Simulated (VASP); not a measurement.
All values below come from PBE GGA, VASP's PBE PAW potentials (set 64) (plane waves; VASP).

Input for VASP

**POSCAR**
```
ZrO2(111) slab
59.7185890
  0.0606052885   0.0000000000   0.0000000000
 -0.0303026443   0.0524857175   0.0000000000
  0.0000000000   0.0000000000   0.5000000039
O Zr
10 5
direct
  0.0000000000   0.0000000000   0.2765642138
  0.6666670000   0.3333330000   0.3754825218
  0.3333330000   0.6666670000   0.3280057360
  0.3333330000   0.6666670000   0.4752588378
  0.0000000000   1.0000000000   0.4253552918
  0.0000000000   0.0000000000   0.5746447082
  0.6666670000   0.3333330000   0.5247411622
  0.6666670000   0.3333330000   0.6719942640
  0.3333330000   0.6666670000   0.6245174782
  0.0000000000   0.0000000000   0.7234357862
  0.6666670000   0.3333330000   0.3031838253
  0.3333330000   0.6666670000   0.4005697275
  0.0000000000   0.0000000000   0.5000000000
  0.6666670000   0.3333330000   0.5994302725
  0.3333330000   0.6666670000   0.6968161747
```

INCAR:
```
LDIPOL = .TRUE.
SYSTEM = ZrO2(111) slab
ALGO = Normal   ! blocked Davidson
LVHAR = .TRUE.
IDIPOL = 3
LWAVE = .FALSE.
EDIFF = 1E-6
LMAXMIX = 4   ! l cut-off of mixed one-centre charges
PREC = Normal
ENCUT = 450
SIGMA = 0.05
LORBIT = 11   ! lm-projected
GGA = PE
LASPH = .TRUE.   ! aspherical one-centre terms
NELM = 100
ISMEAR = 0   ! Gaussian
LCHARG = .FALSE.
DIPOL = 0.5 0.5 0.5
NELMIN = 4
LREAL = .FALSE.   ! projection in real space or not
```

KPOINTS:
```
K-points
0
Gamma
6 6 1
```

POTCAR, in this order: O Zr_sv (PBE.64 set). Program: vasp_std. Read from the step before: WAVECAR.

**Question.** Estimate the energy per atom (σ→0).

**Answer.** 
The energy per atom (σ→0) comes out as -9.448 eV/atom.

OSZICAR:
```
       N       E                     dE             d eps       ncg     rms          rms(c)
DAV:   1    -0.141723421351E+03   -0.14172E+03   -0.12878E-04  1424   0.695E-02    0.194E-02
DAV:   2    -0.141723409177E+03    0.12174E-04   -0.77435E-05  1360   0.473E-02    0.450E-03
DAV:   3    -0.141723409072E+03    0.10511E-06   -0.88661E-06  1104   0.137E-02    0.279E-03
DAV:   4    -0.141723409008E+03    0.64094E-07   -0.84476E-07   592   0.438E-03
   1 F= -.14172341E+03 E0= -.14172341E+03  d E =-.253090E-21
```

The cell is a thin slab with vacuum, built from ZrO2 (fluorite, the high-temperature cubic form, which is unstable at 0 K; the monoclinic form is the stable one): (111) face.
